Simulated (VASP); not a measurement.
# Ir in VASP: single point with PBE

Aim: the single point of Ir with PBE.

Program: VASP 6.6.1. These are calculated values, not measurements. Logs are shortened: lines on timing, memory, paths and dates and some standing lists are left out, and cuts for length are marked.

**1. The cell of the first run**

The cell holds a slab with vacuum, 1 atom: a = 3.069 Å, b = 3.069 Å, c = 14.000 Å, α = 90.00°, β = 90.00°, γ = 120.00°.

**2. Single point, PBE, collinear spin, ferromagnetic start**

File INCAR:

```
PREC = Accurate ; ENCUT = 520
EDIFF = 1E-7 ; ISMEAR = -1
SIGMA = 0.1 ; LREAL = False
LASPH = True ; NELM = 150
ALGO = Normal ; ISIF = 2
LWAVE = False ; LCHARG = False
ISPIN = 2 ; MAGMOM = 1.41
LORBIT = 11 ; LMAXMIX = 4
GGA = PE ; NBANDS = 14
```

File KPOINTS:

```
regular mesh
0
Gamma
  20 20 1
```

File POSCAR:

```
Ir
1.0
    3.0690000000      0.0000000000      0.0000000000
   -1.5345000000      2.6578320000      0.0000000000
    0.0000000000      0.0000000000     14.0000000000
Ir
1
Direct
    0.0000000000      0.0000000000      0.5000000000
```

Potentials or basis: VASP PAW PBE potentials, release 64 (Ir).

Launch:

```bash
$ cat potpaw_PBE.64/Ir/POTCAR > POTCAR
$ mpirun -np 1 vasp_std > vasp.out
```

OUTCAR:

```text
PREC = Accurate
   ENCUT = 520
   EDIFF = 1E-7
   ISMEAR = -1
   LREAL = False
   LASPH = True
   NELM = 150
   ISIF = 2
   ISPIN = 2
   LORBIT = 11
   GGA = PE

 ion  position               nearest neighbor table
   1  0.000  0.000  0.500-

  LATTYP: Found a hexagonal cell.
 ALAT       =     3.0690000000
 C/A-ratio  =     4.5617464972

  Lattice vectors:

 A1 = (   3.0690000000,   0.0000000000,   0.0000000000)
 A2 = (  -1.5345000000,   2.6578320000,   0.0000000000)
 A3 = (   0.0000000000,   0.0000000000,  14.0000000000)

Analysis of symmetry for initial positions (statically):
=====================================================================
 Subroutine PRICEL returns:
 Original cell was already a primitive cell.

 Routine SETGRP: Setting up the symmetry group for a
 hexagonal supercell.

 Subroutine GETGRP returns: Found 24 space group operations
 (whereof 24 operations were pure point group operations)
 out of a pool of 24 trial point group operations.

The static configuration has the point symmetry D_6h.

Analysis of symmetry for dynamics (positions and initial velocities):
=====================================================================
 Subroutine PRICEL returns:
 Original cell was already a primitive cell.

 Routine SETGRP: Setting up the symmetry group for a
 hexagonal supercell.

 Subroutine GETGRP returns: Found 24 space group operations
 (whereof 24 operations were pure point group operations)
 out of a pool of 24 trial point group operations.

The dynamic configuration has the point symmetry D_6h.

Analysis of structural, dynamic, and magnetic symmetry:
=====================================================================
 Subroutine PRICEL returns:
 Original cell was already a primitive cell.

 Routine SETGRP: Setting up the symmetry group for a
 hexagonal supercell.

 Subroutine GETGRP returns: Found 24 space group operations
 (whereof 24 operations were pure point group operations)
 out of a pool of 24 trial point group operations.

The overall configuration has the point symmetry D_6h.

 Subroutine INISYM returns: Found 24 space group operations
 (whereof 24 operations are pure point group operations),
 and found     1 'primitive' translations

----------------------------------------------------------------------------------------

                                     Primitive cell

  volume of cell :     114.1964

  direct lattice vectors                    reciprocal lattice vectors
     3.069000000  0.000000000  0.000000000     0.325839036  0.188123252  0.000000000
    -1.534500000  2.657832000  0.000000000     0.000000000  0.376246505  0.000000000
     0.000000000  0.000000000 14.000000000     0.000000000  0.000000000  0.071428571

  length of vectors
     3.069000000  3.069000031 14.000000000     0.376246508  0.376246505  0.071428571

  position of ions in fractional coordinates (direct lattice)
     0.000000000  0.000000000  0.500000000

  ion indices of the primitive-cell ions
   primitive index   ion index
                 1           1

----------------------------------------------------------------------------------------

 KPOINTS: regular mesh

Automatic generation of k-mesh.
 Grid dimensions read from file:
 generate k-points for:   20   20    1

 Generating k-lattice:

  Cartesian coordinates                     Fractional coordinates (reciprocal lattice)
     0.016291952  0.009406163  0.000000000     0.050000000  0.000000000  0.000000000
     0.000000000  0.018812325  0.000000000     0.000000000  0.050000000  0.000000000
     0.000000000  0.000000000  0.071428571     0.000000000  0.000000000  1.000000000

  Length of vectors
     0.018812325  0.018812325  0.071428571

  Shift w.r.t. Gamma in fractional coordinates (k-lattice)
     0.000000000  0.000000000  0.000000000

 Subroutine IBZKPT returns following result:
 ===========================================

 Found     44 irreducible k-points:

 Following reciprocal coordinates:
            Coordinates               Weight
  0.000000  0.000000  0.000000      1.000000
  0.050000 -0.000000  0.000000      6.000000
  0.100000 -0.000000  0.000000      6.000000
  0.150000  0.000000  0.000000      6.000000
  0.200000 -0.000000  0.000000      6.000000
  0.250000  0.000000  0.000000      6.000000
[... 16 lines left out ...]
  0.200000  0.100000  0.000000     12.000000
  0.250000  0.100000  0.000000     12.000000
 [... further k-points ...]
   k-points           NKPTS =     44   k-points in BZ     NKDIM =     44   number of bands    NBANDS=     14
   number of dos      NEDOS =    301   number of ions     NIONS =      1
   total plane-waves  NPLWV =  62208
   dimension x,y,z NGX =    24 NGY =   24 NGZ =  108
   dimension x,y,z NGXF=    48 NGYF=   48 NGZF=  216
   ions per type =               1
   NGX,Y,Z   is equivalent  to a cutoff of  13.00, 13.00, 12.82 a.u.
   NGXF,Y,Z  is equivalent  to a cutoff of  26.00, 26.00, 25.65 a.u.
 SYSTEM =  unknown system
   PREC   = accura    normal or accurate (medium, high low for compatibility)
   ISTART =      0    job   : 0-new  1-cont  2-samecut
   ICHARG =      2    charge: 1-file 2-atom 10-const
   ISPIN  =      2    spin polarized calculation?
   LNONCOLLINEAR =      F non collinear calculations
   LSORBIT =      F    spin-orbit coupling
   LASPH  =      T    aspherical Exc in radial PAW
   ENCUT  =  520.0 eV  38.22 Ry    6.18 a.u.   5.71  5.71 26.03*2*pi/ulx,y,z
   NELM   =    150;   NELMIN=  2; NELMDL= -5     # of ELM steps
   EDIFF  = 0.1E-06   stopping-criterion for ELM
   LREAL  =      F    real-space projection
   EDIFFG = 0.1E-05   stopping-criterion for IOM
   NSW    =      0    number of steps for IOM
   IBRION =     -1    ionic relax: 0-MD 1-quasi-New 2-CG
   NFREE  =      0    steps in history (QN), initial steepest desc. (CG)
   ISIF   =      2    stress and relaxation
   ISYM   =      2    0-nonsym 1-usesym 2-fastsym
   POTIM  = 0.5000    time-step for ionic-motion
   TEBEG  =    0.0;   TEEND  =   0.0 temperature during run
   PSTRESS=    0.0 pullay stress
   NELECT =       9.0000    total number of electrons
   NUPDOWN=      -1.0000    fix difference up-down
   EMIN   =  10.00;   EMAX   =-10.00  energy-range for DOS
   EFERMI =   0.00;   METHOD = LEGACY
   ISMEAR =    -1;   SIGMA  =   0.10  broadening in eV -4-tet -1-fermi 0-gaus
   EFERMI_NEDOS =   21; number of points for ismear=-14 and -15
   IALGO  =     38    algorithm
   IMIX   =      4    mixing-type and parameters
     AMIX     =   0.40;   BMIX     =  1.00
     AMIX_MAG =   1.60;   BMIX_MAG =  1.00
  volume/ion in A,a.u.               =     114.20       770.64
  Fermi-wavevector in a.u.,A,eV,Ry     =   0.701894  1.326387  6.702980  0.492655
  Thomas-Fermi vector in A             =   1.786445
   LORBIT       =     11    0 simple, 1 ext, 2 COOP (PROOUT), +10 PAW based schemes
   GGA     = PE    functional components
   LHFCALC =     F    Hartree Fock is set to
   AEXX    =    0.0000 exact exchange contribution
   IVDW    =     0    specifies the selected vdW correction
   LEPSILON=     F    determine dielectric tensor
   LRPA    =     F    only Hartree local field effects (RPA)
 spin polarized calculation
  energy-cutoff  :      520.00
  volume of cell :      114.20
 maximum number of plane-waves:      3096
 NGX is ok and might be reduce to    24
   NGX = 11   NGY = 11   NGZ = 53

 number of electron       9.0000000 magnetization       1.5160722

 Free energy of the ion-electron system (eV)
  ---------------------------------------------------
  ext. energy  EPLUGINS =         0.00000000
  ---------------------------------------------------
  free energy    TOTEN  =        -5.46842896 eV

  energy without entropy =       -5.37375629  energy(sigma->0) =       -5.42109262

 E-fermi :  -3.8746     XC(G=0):  -3.2409

 val. band max:       -3.8756554111   @ k =   0.3500  -0.0000   0.0000
 cond. band min:      -3.8640781297   @ k =   0.3000   0.1000   0.0000
 fundamental gap:      0.0115772814
 Fermi energy:        -3.8745598014

 spin component 1

 k-point     1 :       0.0000    0.0000    0.0000
  band No.  band energies     occupation
      1      -9.0319      1.00000
      2      -5.7241      1.00000
      3      -5.6323      1.00000
      4      -5.6323      1.00000
      5      -4.3407      0.99063
      6      -4.3407      0.99063
      7      -1.9507      0.00000
      8       1.5724      0.00000
      9       2.6393      0.00000
     10       3.1869      0.00000
     11       6.0962      0.00000
     12       7.0044      0.00000
     13      11.2289      0.00000
     14      11.9529      0.00000
[... 375 lines left out ...]
 k-point    24 :       0.2500    0.1000    0.0000
  band No.  band energies     occupation
      1      -7.1112      1.00000
      2      -5.8620      1.00000
      3      -5.7099      1.00000
      4      -5.1912      1.00000
      5      -4.7024      0.99975
      6      -3.8158      0.35708
      7       1.0237      0.00000
      8       3.5585      0.00000
      9       4.8552      0.00000
     10       5.1176      0.00000
     11       5.9222      0.00000
     12       8.2820      0.00000
     13       8.7759      0.00000
     14       9.4455      0.00000

 [... further k-points ...]

 spin component 2

 k-point     1 :       0.0000    0.0000    0.0000
  band No.  band energies     occupation
      1      -8.7635      1.00000
      2      -4.9684      0.99998
      3      -4.9684      0.99998
      4      -4.5967      0.99927
      5      -3.1514      0.00072
      6      -3.1514      0.00072
      7      -1.6312      0.00000
      8       1.5951      0.00000
      9       2.6349      0.00000
     10       3.2715      0.00000
     11       6.1401      0.00000
     12       7.1000      0.00000
     13      11.2845      0.00000
     14      11.9350      0.00000
[... 375 lines left out ...]
 k-point    24 :       0.2500    0.1000    0.0000
  band No.  band energies     occupation
      1      -6.6930      1.00000
      2      -5.2099      1.00000
      3      -4.8650      0.99995
      4      -3.9933      0.76629
      5      -3.5468      0.03635
      6      -3.1468      0.00069
      7       1.4593      0.00000
      8       3.5804      0.00000
      9       4.8907      0.00000
     10       5.1843      0.00000
     11       6.3521      0.00000
     12       8.3700      0.00000
     13       8.8397      0.00000
     14       9.7998      0.00000

 [... further k-points ...]

------------------------ aborting loop because EDIFF is reached ----------------------------------------

  FORCE on cell =-STRESS in cart. coord.  units (eV):
  Direction    XX          YY          ZZ          XY          YZ          ZX
  --------------------------------------------------------------------------------------
  -------------------------------------------------------------------------------------
  Total       -7.1389703     -7.1389705     -0.0068367      0.0000000     -0.0000000      0.0000000
  in kB     -100.1598601   -100.1598628     -0.0959193      0.0000000     -0.0000000      0.0000000
  external PRESSURE =     -66.8052141 kB  Pullay stress =       0.0000000 kB

 VOLUME and BASIS-vectors are now :
 -----------------------------------------------------------------------------
  energy-cutoff  :      520.00
  volume of cell :      114.20
      direct lattice vectors                 reciprocal lattice vectors
     3.069000000  0.000000000  0.000000000     0.325839036  0.188123252  0.000000000
    -1.534500000  2.657832000  0.000000000     0.000000000  0.376246505  0.000000000
     0.000000000  0.000000000 14.000000000     0.000000000  0.000000000  0.071428571

 POSITION                                       TOTAL-FORCE (eV/Angst)
 -----------------------------------------------------------------------------------
      0.00000      0.00000      7.00000         0.000000      0.000000      0.000000
 -----------------------------------------------------------------------------------
    total drift:                               -0.000000      0.000000      0.000000

  FREE ENERGIE OF THE ION-ELECTRON SYSTEM (eV)
  ---------------------------------------------------
  free  energy   TOTEN  =        -5.4684289555 eV

  energy  without entropy=       -5.3737562888  energy(sigma->0) =       -5.42109262

 total charge

# of ion       s       p       d       tot
------------------------------------------
    1        0.561   0.193   6.689   7.444

 magnetization (x)

# of ion       s       p       d       tot
------------------------------------------
    1        0.043   0.000   1.393   1.436
```

Wall time 3.2 min (1 thread of Intel Xeon Platinum 8259CL at 2.50GHz (Skylake/Cascade Lake), shared host); peak memory 0.34 GiB.

Results:

```
Free energy                                           : -5.4684 eV
Net moment                                            : 1.52 μB per cell
Site moments                                          : Ir +1.44 μB
Valence electrons inside the program's atomic spheres : Ir 7.44
```

Caveat: spin-orbit coupling is left out, which moves the levels of the heavy elements.
